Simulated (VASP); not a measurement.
These are modified Becke-Johnson potential (mBJ) with spin-orbit coupling, VASP's PBE PAW potentials (set 64) (plane waves; VASP) values and carry that method's errors.

Input for VASP

File KPOINTS_OPT:
```
k-points along high-symmetry lines
15
Line-mode
Reciprocal
  0.000000   0.000000   0.000000 ! GAMMA
  0.500000   0.500000   0.000000 ! S

  0.000000   0.000000   0.000000 ! GAMMA
  0.000000   0.000000   0.500000 ! Z

  0.000000   0.000000   0.000000 ! GAMMA
  0.500000   0.000000   0.000000 ! X

  0.000000   0.000000   0.000000 ! GAMMA
  0.000000   0.500000   0.000000 ! Y

  0.000000   0.000000   0.000000 ! GAMMA
  0.500000   0.000000   0.500000 ! U

  0.000000   0.000000   0.000000 ! GAMMA
  0.000000   0.500000   0.500000 ! T

  0.500000   0.500000   0.000000 ! S
  0.500000   0.500000   0.500000 ! R

  0.000000   0.000000   0.500000 ! Z
  0.500000   0.500000   0.500000 ! R
```

### KPOINTS
```
Automatic mesh
0
Gamma
5 7 7
0 0 0
```

**POSCAR**
```
BAs
4.629930
  1.0000000530   0.0000000000   0.0000000000
  0.0000000000   0.7082657085   0.0000000000
  0.0000000000   0.0000000000   0.7380016896
B As
2 2
Cart
  0.0024155451   0.0000000000   0.0000000000
  0.5024155716   0.3541328543   0.3690008448
  0.2475844681   0.0000000000   0.3690008448
  0.7475844946   0.3541328543   0.0000000000
```

**INCAR**
```
NELM = 200
MAGMOM = 12*0
LASPH = .True.   # aspherical one-centre terms
EDIFF = 1E-6
LSORBIT = .True.
ISIF = 0
LORBIT = 11   # lm-projected
METAGGA = MBJ
PREC = Accurate
LCHARG = .False.
ALGO = Normal
SYSTEM = BAs
ENCUT = 520   # plane-wave cut-off (eV)
LWAVE = .False.
LMAXMIX = 4   # l cut-off of mixed one-centre charges
GGA_COMPAT = .False.
ISMEAR = 0
SIGMA = 0.05   # width (eV)
LMIXTAU = .True.
LREAL = .False.   # projection in real space or not
```

POTCAR, in this order: B As (PBE.64 set). Program: vasp_ncl.

Output of the run:

**OSZICAR**
```
       N       E                     dE             d eps       ncg     rms          rms(c)
DAV:   1     0.299399758580E+03    0.29940E+03   -0.69472E+03  3840   0.119E+03
DAV:   2     0.229285832095E+03   -0.70114E+02   -0.65574E+02  5216   0.188E+02
DAV:   3     0.226013716541E+03   -0.32721E+01   -0.32400E+01  5080   0.405E+01
DAV:   4     0.225982814729E+03   -0.30902E-01   -0.30850E-01  4776   0.406E+00
DAV:   5     0.225982287674E+03   -0.52705E-03   -0.52677E-03  4928   0.418E-01    0.117E+01
DAV:   6     0.228517903449E+03    0.25356E+01   -0.18419E+01  4400   0.272E+01    0.606E+00
DAV:   7     0.228228617426E+03   -0.28929E+00   -0.21916E+01  4336   0.301E+01    0.377E+00
DAV:   8     0.229874896042E+03    0.16463E+01   -0.74991E-01  4368   0.696E+00    0.239E+00
DAV:   9     0.232006006939E+03    0.21311E+01   -0.54821E+00  4152   0.145E+01    0.134E+00
DAV:  10     0.231532115877E+03   -0.47389E+00   -0.34209E+00  3896   0.127E+01    0.127E+00
DAV:  11     0.231589431729E+03    0.57316E-01   -0.59546E-02  4568   0.214E+00    0.999E-01
DAV:  12     0.231707124490E+03    0.11769E+00   -0.18659E-01  4320   0.275E+00    0.128E+00
DAV:  13     0.231861903427E+03    0.15478E+00   -0.36401E-02  4144   0.142E+00    0.136E+00
DAV:  14     0.231828160077E+03   -0.33743E-01   -0.10796E-02  4528   0.947E-01    0.157E+00
DAV:  15     0.231847519847E+03    0.19360E-01   -0.81605E-04  4616   0.206E-01    0.147E+00
DAV:  16     0.231847408565E+03   -0.11128E-03   -0.73216E-03  4376   0.563E-01    0.120E+00
DAV:  17     0.231867317611E+03    0.19909E-01   -0.14847E-03  4704   0.289E-01    0.138E+00
DAV:  18     0.231877932957E+03    0.10615E-01   -0.17985E-04  4624   0.113E-01    0.139E+00
DAV:  19     0.231922488267E+03    0.44555E-01   -0.72160E-05  4352   0.802E-02    0.120E+00
DAV:  20     0.231990521762E+03    0.68033E-01   -0.24996E-04  4384   0.134E-01    0.940E-01
DAV:  21     0.232062256839E+03    0.71735E-01   -0.33634E-04  4440   0.141E-01    0.671E-01
DAV:  22     0.232117601935E+03    0.55345E-01   -0.35646E-04  4432   0.134E-01    0.471E-01
DAV:  23     0.232190904750E+03    0.73303E-01   -0.36013E-04  4472   0.145E-01    0.168E-01
DAV:  24     0.232214494118E+03    0.23589E-01   -0.71683E-05  4528   0.663E-02    0.954E-02
DAV:  25     0.232224655469E+03    0.10161E-01   -0.13334E-05  4712   0.258E-02    0.578E-02
DAV:  26     0.232234755749E+03    0.10100E-01   -0.88178E-06  4496   0.224E-02    0.240E-02
DAV:  27     0.232238498539E+03    0.37428E-02   -0.29495E-06  4464   0.126E-02    0.103E-02
DAV:  28     0.232240971818E+03    0.24733E-02   -0.26662E-07  2656   0.483E-03    0.337E-03
DAV:  29     0.232241147240E+03    0.17542E-03   -0.24957E-07  2264   0.497E-03    0.355E-03
DAV:  30     0.232242023774E+03    0.87653E-03   -0.60147E-08  2152   0.238E-03    0.110E-03
DAV:  31     0.232242315715E+03    0.29194E-03   -0.29841E-08  2112   0.178E-03    0.281E-04
DAV:  32     0.232242338371E+03    0.22656E-04   -0.74674E-09  2112   0.718E-04    0.274E-04
DAV:  33     0.232242378471E+03    0.40099E-04   -0.14279E-09  2064   0.349E-04    0.122E-04
DAV:  34     0.232242369061E+03   -0.94101E-05   -0.12798E-09  2088   0.269E-04    0.698E-05
DAV:  35     0.232242361745E+03   -0.73154E-05   -0.90493E-10  2056   0.215E-04    0.236E-05
DAV:  36     0.232242365696E+03    0.39508E-05   -0.14487E-10  2080   0.102E-04    0.179E-05
DAV:  37     0.232242360891E+03   -0.48048E-05   -0.42047E-11  2088   0.479E-05    0.109E-05
DAV:  38     0.232242357850E+03   -0.30411E-05   -0.11919E-11  2056   0.268E-05    0.401E-06
DAV:  39     0.232242359169E+03    0.13186E-05   -0.23395E-12  2088   0.129E-05    0.670E-06
DAV:  40     0.232242359309E+03    0.14032E-06   -0.10195E-12  2064   0.909E-06
   1 F= 0.23224236E+03 E0= 0.23224236E+03  d E =-.265338E-16  mag=     0.0000     0.0000    -0.0000
       N       E                     dE             ncg
       N       E                     dE             ncg
```

File OUTCAR:
```
------------------------ aborting loop because EDIFF is reached ----------------------------------------
  volume of cell :       51.88
      direct lattice vectors                 reciprocal lattice vectors
     4.629930245  0.000000000  0.000000000     0.215985975  0.000000000  0.000000000
     0.000000000  3.279220652  0.000000000     0.000000000  0.304950507  0.000000000
     0.000000000  0.000000000  3.416896163     0.000000000  0.000000000  0.292663269
  FREE ENERGIE OF THE ION-ELECTRON SYSTEM (eV)
  ---------------------------------------------------
  free  energy   TOTEN  =       232.2423593090 eV

  energy  without entropy=      232.2423593090  energy(sigma->0) =      232.24235931

     CMBJ =    1.0000

     CMBJA=   -0.0120

     CMBJB=    1.0230

     CMBJE=    0.5000

    CMBJ =    1.2151

 total charge

# of ion       s       p       d       tot
------------------------------------------
    1        0.680   1.215   0.000   1.894
    2        0.680   1.215   0.000   1.894
    3        1.198   1.747   0.112   3.058
    4        1.198   1.747   0.112   3.058
--------------------------------------------------
tot          3.755   5.924   0.225   9.905

 magnetization (x)

# of ion       s       p       d       tot
------------------------------------------
    1       -0.000   0.000   0.000  -0.000
    2       -0.000   0.000   0.000  -0.000
    3        0.000   0.000   0.000   0.000
    4        0.000   0.000   0.000   0.000
--------------------------------------------------
tot         -0.000   0.000   0.000  -0.000

 magnetization (y)

# of ion       s       p       d       tot
------------------------------------------
    1        0.000   0.000   0.000   0.000
    2        0.000   0.000   0.000   0.000
    3        0.000   0.000   0.000   0.000
    4        0.000   0.000   0.000   0.000
--------------------------------------------------
tot          0.000   0.000   0.000   0.000

 magnetization (z)

# of ion       s       p       d       tot
------------------------------------------
    1        0.000   0.000   0.000   0.000
    2        0.000   0.000   0.000   0.000
    3       -0.000   0.000   0.000   0.000
    4       -0.000   0.000   0.000   0.000
--------------------------------------------------
tot          0.000   0.000   0.000   0.000

 Ion:    1  E_soc:     -0.0000080

 Ion:    2  E_soc:     -0.0000080

 Ion:    3  E_soc:     -0.0199156

 Ion:    4  E_soc:     -0.0199156
```
(Selected blocks of OUTCAR.)

OUTCAR:
```
 val. band max:        6.6747466772   @ k =   0.0000   0.0000   0.0000

 cond. band min:       7.8161974511   @ k =   0.0000   0.0000   0.0000


 Fermi energy:         6.9444629934

 k-point     1 :       0.0000    0.0000    0.0000
  band No.  band energies     occupation
      1      -9.2493      1.00000
      2      -9.2493      1.00000
      3      -4.5996      1.00000
      4      -4.5996      1.00000
      5      -2.2456      1.00000
      6      -2.2456      1.00000
      7       1.8501      1.00000
      8       1.8501      1.00000
      9       2.5326      1.00000
     10       2.5326      1.00000
     11       6.1714      1.00000
     12       6.1714      1.00000
     13       6.5652      1.00000
     14       6.5652      1.00000
     15       6.6747      1.00000
     16       6.6747      1.00000
     17       7.8162      0.00000
     18       7.8162      0.00000
     19       8.7317      0.00000
     20       8.7317      0.00000
     21      10.0256      0.00000
     22      10.0256      0.00000
     23      10.1759      0.00000
     24      10.1759      0.00000

 k-point     2 :       0.2000    0.0000    0.0000
  band No.  band energies     occupation
      1      -9.0135      1.00000
      2      -9.0135      1.00000
      3      -5.7088      1.00000
      4      -5.7088      1.00000
      5      -0.8641      1.00000
      6      -0.8641      1.00000
      7       2.0931      1.00000
      8       2.0931      1.00000
      9       2.7685      1.00000
     10       2.7685      1.00000
     11       5.3076      1.00000
     12       5.3076      1.00000
     13       5.6607      1.00000
     14       5.6607      1.00000
     15       5.8597      1.00000
     16       5.8597      1.00000
     17       7.8408      0.00000
     18       7.8408      0.00000
     19       9.3294      0.00000
     20       9.3294      0.00000
     21       9.6931      0.00000
     22       9.6931      0.00000
     23      11.2262      0.00000
     24      11.2262      0.00000
...
```

mBJ is a potential without an energy functional, so only the levels count.

The compound is BAs in the zinc blende structure. This cell is a (110) film held at an in-plane strain of -3 % and -3 %, run as a bulk crystal without vacuum. The four-atom cell is twice the primitive one, so its zone is folded: the lowest empty level at GAMMA comes from the primitive zone's X point, and the gap is indirect although both band edges are printed at GAMMA. The mesh also misses the true conduction band minimum, which lies on the line GAMMA-X at 7.8112 eV.
